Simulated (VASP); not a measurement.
All values below come from PW91 GGA, VASP's PBE PAW potentials (set 64) (plane waves; VASP).

VASP ran on this input.

**INCAR**
```
# general
SYSTEM  = PtTe2
PREC    = Accurate
ENCUT   = 520
LREAL   = F
LASPH   = T

# electronic loop
EDIFF   = 1E-7
NELM    = 100
ALGO    = Normal
LMAXMIX = 6

# smearing
ISMEAR  = 1
SIGMA   = 0.1

# functional
GGA     = 91

# ions
IBRION  = 2
NSW     = 30
ISIF    = 4
EDIFFG  = -0.01

# output
LWAVE   = F
LCHARG  = F
```

**POSCAR**
```
PtTe2
1.0
  2.0872836070  -3.6152808541   0.0000000000
  2.0872836070   3.6152808541   0.0000000000
  0.0000000000   0.0000000000   5.5097637457
Te Pt
2 1
Cartesian
  2.0872836070   1.2050960282   1.3932081761
  2.0872836070  -1.2050960282   4.1165555696
  2.0872836070   3.6152808541   0.0000000000
```

File KPOINTS:
```
kpoints
0
G
9 9 6
0 0 0
```

POTCAR, in this order: Te Pt (PBE.64 set). Program: vasp_std.

The resulting files:

OUTCAR:
```
 ion  position               nearest neighbor table
   1  0.333  0.667  0.253-   3 2.78   3 2.78   3 2.78   2 3.64   2 3.64   2 3.64
   2  0.667  0.333  0.747-   3 2.78   3 2.78   3 2.78   1 3.64   1 3.64   1 3.64
   3  0.000  0.000  0.000-   1 2.78   2 2.78   2 2.78   1 2.78   2 2.78   1 2.78
  LATTYP: Found a hexagonal cell.
 ALAT       =     4.1745668650
 C/A-ratio  =     1.3198408180
 Subroutine PRICEL returns:
 Original cell was already a primitive cell.
 Subroutine GETGRP returns: Found 12 space group operations
The static configuration has the point symmetry D_3d.
The dynamic configuration has the point symmetry D_3d.
 Subroutine INISYM returns: Found 12 space group operations
 Subroutine IBZKPT returns following result:
 Found     62 irreducible k-points:

 Following reciprocal coordinates:
            Coordinates               Weight
  0.000000  0.000000  0.000000      1.000000
  0.111111  0.000000  0.000000      6.000000
  0.222222  0.000000  0.000000      6.000000
  0.333333  0.000000  0.000000      6.000000
  0.444444  0.000000  0.000000      6.000000
  0.111111  0.111111  0.000000      6.000000
  0.222222  0.111111  0.000000     12.000000
  0.333333  0.111111  0.000000     12.000000
  0.444444  0.111111  0.000000      6.000000
  0.222222  0.222222  0.000000      6.000000
  0.333333  0.222222  0.000000     12.000000
  0.333333  0.333333  0.000000      2.000000
  0.000000  0.000000  0.166667      2.000000
  0.111111  0.000000  0.166667      6.000000
  0.000000  0.111111  0.166667      6.000000
  0.222222  0.000000  0.166667      6.000000
  0.000000  0.222222  0.166667      6.000000
  0.333333  0.000000  0.166667      6.000000
  0.000000  0.333333  0.166667      6.000000
  0.444444  0.000000  0.166667      6.000000
  0.000000  0.444444  0.166667      6.000000
  0.111111  0.111111  0.166667     12.000000
  0.222222  0.111111  0.166667     12.000000
 -0.111111  0.333333  0.166667     12.000000
  0.333333  0.111111  0.166667     12.000000
 -0.111111  0.444444  0.166667     12.000000
  0.444444  0.111111  0.166667     12.000000
  0.222222  0.222222  0.166667     12.000000
  0.333333  0.222222  0.166667     12.000000
 -0.222222 -0.444444  0.166667     12.000000
  0.333333  0.333333  0.166667      4.000000
  0.000000  0.000000  0.333333      2.000000
  0.111111  0.000000  0.333333      6.000000
  0.000000  0.111111  0.333333      6.000000
  0.222222  0.000000  0.333333      6.000000
  0.000000  0.222222  0.333333      6.000000
  0.333333  0.000000  0.333333      6.000000
  0.000000  0.333333  0.333333      6.000000
  0.444444  0.000000  0.333333      6.000000
  0.000000  0.444444  0.333333      6.000000
   k-points           NKPTS =     62   k-points in BZ     NKDIM =     62   number of bands    NBANDS=     15
   number of dos      NEDOS =    301   number of ions     NIONS =      3
   total plane-waves  NPLWV =  43008
   dimension x,y,z NGX =    32 NGY =   32 NGZ =   42
   dimension x,y,z NGXF=    64 NGYF=   64 NGZF=   84
   ions per type =               2   1
   PREC   = accura    normal or accurate (medium, high low for compatibility)
   ISTART =      0    job   : 0-new  1-cont  2-samecut
   ICHARG =      2    charge: 1-file 2-atom 10-const
   ISPIN  =      1    spin polarized calculation?
   LNONCOLLINEAR =      F non collinear calculations
   LSORBIT =      F    spin-orbit coupling
   INIWAV =      1    electr: 0-lowe 1-rand  2-diag
   ENCUT  =  520.0 eV  38.22 Ry    6.18 a.u.   7.76  7.76 10.24*2*pi/ulx,y,z
   NELM   =    100;   NELMIN=  2; NELMDL= -5     # of ELM steps
   EDIFF  = 0.1E-06   stopping-criterion for ELM
   LREAL  =      F    real-space projection
...
```

OSZICAR:
```
       N       E                     dE             d eps       ncg     rms          rms(c)
DAV:   1     0.108503742235E+03    0.10850E+03   -0.92397E+03  1860   0.123E+03
DAV:   2    -0.918101828182E+01   -0.11768E+03   -0.11484E+03  2352   0.212E+02
DAV:   3    -0.139435901972E+02   -0.47626E+01   -0.47053E+01  2301   0.453E+01
DAV:   4    -0.140128355422E+02   -0.69245E-01   -0.68751E-01  2577   0.578E+00
DAV:   5    -0.140135556688E+02   -0.72013E-03   -0.72012E-03  2378   0.496E-01    0.108E+01
DAV:   6    -0.137424780701E+02    0.27108E+00   -0.34174E+00  1909   0.166E+01    0.725E+00
DAV:   7    -0.135710407550E+02    0.17144E+00   -0.73135E-01  1895   0.879E+00    0.336E+00
DAV:   8    -0.135520514180E+02    0.18989E-01   -0.88001E-02  1965   0.203E+00    0.970E-01
DAV:   9    -0.135484087654E+02    0.36427E-02   -0.13086E-02  2049   0.110E+00    0.513E-01
DAV:  10    -0.135485435769E+02   -0.13481E-03   -0.16800E-03  2168   0.287E-01    0.767E-02
DAV:  11    -0.135484829333E+02    0.60644E-04   -0.28051E-04  2182   0.153E-01    0.376E-02
DAV:  12    -0.135484821674E+02    0.76591E-06   -0.26167E-05  2112   0.414E-02    0.322E-02
DAV:  13    -0.135484827774E+02   -0.61002E-06   -0.44143E-06  2175   0.174E-02    0.546E-03
DAV:  14    -0.135484822197E+02    0.55771E-06   -0.14278E-06  2140   0.122E-02    0.323E-03
DAV:  15    -0.135484822973E+02   -0.77634E-07   -0.19643E-07  1545   0.287E-03
   1 F= -.13548482E+02 E0= -.13548183E+02  d E =-.135485E+02
       N       E                     dE             d eps       ncg     rms          rms(c)
DAV:   1    -0.135718298106E+02   -0.23348E-01   -0.10114E+00  1867   0.627E+00    0.755E-01
DAV:   2    -0.135709760904E+02    0.85372E-03   -0.28626E-02  2077   0.116E+00    0.283E-01
DAV:   3    -0.135702557754E+02    0.72031E-03   -0.12670E-03  2380   0.287E-01    0.159E-01
DAV:   4    -0.135700206023E+02    0.23517E-03   -0.82359E-04  2028   0.206E-01    0.900E-02
DAV:   5    -0.135700102527E+02    0.10350E-04   -0.13583E-04  2007   0.107E-01    0.259E-02
DAV:   6    -0.135700130822E+02   -0.28294E-05   -0.13959E-05  2227   0.280E-02    0.123E-02
DAV:   7    -0.135700134902E+02   -0.40802E-06   -0.10977E-06  2098   0.760E-03    0.213E-03
DAV:   8    -0.135700135054E+02   -0.15216E-07   -0.84296E-08  1119   0.249E-03
   2 F= -.13570014E+02 E0= -.13569515E+02  d E =-.215312E-01
       N       E                     dE             d eps       ncg     rms          rms(c)
DAV:   1    -0.135997298248E+02   -0.29716E-01   -0.44047E+00  1860   0.131E+01    0.174E+00
DAV:   2    -0.135954996797E+02    0.42301E-02   -0.12682E-01  2049   0.251E+00    0.611E-01
DAV:   3    -0.135922879577E+02    0.32117E-02   -0.58326E-03  2375   0.641E-01    0.330E-01
DAV:   4    -0.135911600058E+02    0.11280E-02   -0.37953E-03  2007   0.432E-01    0.200E-01
DAV:   5    -0.135911173699E+02    0.42636E-04   -0.55963E-04  2063   0.216E-01    0.574E-02
DAV:   6    -0.135911274281E+02   -0.10058E-04   -0.55443E-05  2241   0.567E-02    0.299E-02
DAV:   7    -0.135911290021E+02   -0.15740E-05   -0.54766E-06  2112   0.184E-02    0.476E-03
DAV:   8    -0.135911291564E+02   -0.15425E-06   -0.24162E-07  2059   0.351E-03    0.368E-03
DAV:   9    -0.135911292518E+02   -0.95452E-07   -0.47189E-08  1336   0.191E-03
   3 F= -.13591129E+02 E0= -.13590372E+02  d E =-.426470E-01
       N       E                     dE             d eps       ncg     rms          rms(c)
DAV:   1    -0.135914347863E+02   -0.30563E-03   -0.53770E-02  1881   0.143E+00    0.198E-01
DAV:   2    -0.135913618055E+02    0.72981E-04   -0.15770E-03  2007   0.287E-01    0.664E-02
DAV:   3    -0.135913221308E+02    0.39675E-04   -0.86224E-05  2371   0.807E-02    0.352E-02
DAV:   4    -0.135913105127E+02    0.11618E-04   -0.46849E-05  2007   0.487E-02    0.233E-02
DAV:   5    -0.135913104498E+02    0.62902E-07   -0.73973E-06  2112   0.249E-02    0.607E-03
DAV:   6    -0.135913108966E+02   -0.44678E-06   -0.72164E-07  2112   0.641E-03    0.297E-03
DAV:   7    -0.135913109920E+02   -0.95366E-07   -0.65240E-08  1091   0.212E-03
   4 F= -.13591311E+02 E0= -.13590521E+02  d E =-.428287E-01
       N       E                     dE             d eps       ncg     rms          rms(c)
DAV:   1    -0.136021657201E+02   -0.10855E-01   -0.45584E-01  1923   0.477E+00    0.661E-01
DAV:   2    -0.135956071337E+02    0.65586E-02   -0.20695E-02  2021   0.113E+00    0.342E-01
DAV:   3    -0.135943136625E+02    0.12935E-02   -0.28267E-03  2196   0.478E-01    0.159E-01
DAV:   4    -0.135938724940E+02    0.44117E-03   -0.12979E-03  2091   0.257E-01    0.128E-01
DAV:   5    -0.135938501357E+02    0.22358E-04   -0.15218E-04  2140   0.101E-01    0.204E-02
DAV:   6    -0.135938524492E+02   -0.23135E-05   -0.10236E-05  2218   0.223E-02    0.109E-02
DAV:   7    -0.135938529381E+02   -0.48892E-06   -0.85975E-07  2133   0.758E-03    0.622E-03
DAV:   8    -0.135938531285E+02   -0.19033E-06   -0.17586E-07  1598   0.327E-03    0.155E-03
DAV:   9    -0.135938531792E+02   -0.50759E-07   -0.40121E-08  1301   0.161E-03
   5 F= -.13593853E+02 E0= -.13593105E+02  d E =-.254219E-02
       N       E                     dE             d eps       ncg     rms          rms(c)
DAV:   1    -0.135958821160E+02   -0.20290E-02   -0.95351E-02  1930   0.218E+00    0.299E-01
DAV:   2    -0.135945253212E+02    0.13568E-02   -0.42702E-03  2014   0.514E-01    0.154E-01
DAV:   3    -0.135942564118E+02    0.26891E-03   -0.59048E-04  2238   0.219E-01    0.719E-02
DAV:   4    -0.135941655048E+02    0.90907E-04   -0.26801E-04  2091   0.117E-01    0.578E-02
DAV:   5    -0.135941609725E+02    0.45323E-05   -0.31504E-05  2154   0.459E-02    0.915E-03
DAV:   6    -0.135941614975E+02   -0.52501E-06   -0.21340E-06  2246   0.102E-02    0.500E-03
DAV:   7    -0.135941616310E+02   -0.13348E-06   -0.17930E-07  1526   0.360E-03    0.269E-03
DAV:   8    -0.135941616936E+02   -0.62580E-07   -0.37564E-08  1259   0.148E-03
   6 F= -.13594162E+02 E0= -.13593443E+02  d E =-.285070E-02
```

**OUTCAR**
```
------------------------ aborting loop because EDIFF is reached ----------------------------------------
  FORCE on cell =-STRESS in cart. coord.  units (eV):
  Direction    XX          YY          ZZ          XY          YZ          ZX
  --------------------------------------------------------------------------------------
  Total       -0.7414489     -0.7414488     -0.7318749      0.0000000      0.0000000      0.0000000
  in kB      -14.2858257    -14.2858237    -14.1013579      0.0000000      0.0000000      0.0000000
  external PRESSURE =     -14.2243357 kB  Pullay stress =       0.0000000 kB
  volume of cell :       83.15
      direct lattice vectors                 reciprocal lattice vectors
     2.050714217 -3.551940962 -0.000000000     0.243817493 -0.140768105  0.000000000
     2.050714217  3.551940962  0.000000000     0.243817493  0.140768105 -0.000000000
     0.000000000  0.000000000  5.708021494    -0.000000000 -0.000000000  0.175192052
  FREE ENERGIE OF THE ION-ELECTRON SYSTEM (eV)
  ---------------------------------------------------
  free  energy   TOTEN  =       -13.5941616936 eV

  energy  without entropy=      -13.5920063462  energy(sigma->0) =      -13.59344324

 reached required accuracy - stopping structural energy minimisation
```
(Selected blocks of OUTCAR.)

### CONTCAR
```
PtTe2
   1.00000000000000
     2.0507142165445411   -3.5519409615529316   -0.0000000000000000
     2.0507142165445411    3.5519409615529316    0.0000000000000000
     0.0000000000000000    0.0000000000000000    5.7080214942350613
  Te              Pt
     2     1
Direct
     0.3333330000000032    0.6666669999999968    0.2401951392621871
     0.6666669999999968    0.3333330000000032    0.7598048607378128
     0.0000000000000000    1.0000000000000000    0.0000000000000000
```

The compound is PtTe2 in the 1T layered structure. This cell is one point of a volume scan, at 1.06 of the reference volume. Symmetry was kept, so distortions that lower it aren't found.
